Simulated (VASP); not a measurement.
Consider the following.

```
CELL_PARAMETERS angstrom
      0.00000     1.76599     1.76599
      1.76599     0.00000     1.76599
      1.76599     1.76599     0.00000
ATOMIC_POSITIONS crystal
  B  0.00000 0.00000 0.00000
  N  0.25000 0.25000 0.25000
```

Computed with AM05 GGA, VASP's PBE PAW potentials (set 64) (plane waves; VASP 6.6.1). Settings: 520 eV cut-off, 12×12×12 Γ-centred mesh, Gaussian smearing of 0.050 eV, potentials B N.

Q: The job: BN (zinc blende), 2 atoms, AM05, static run, 520 eV, 12×12×12 Γ-centred mesh. Roughly how much core time does it take on a busy server core?

A: About 10 core-seconds (one run on a shared machine, a rough figure). It had 72 irreducible k-points, 8 bands, up to 310 plane waves and 12 electronic steps.

The compound is BN in the zinc blende structure. This cell is one point of a volume scan, at 0.94 of the reference volume.
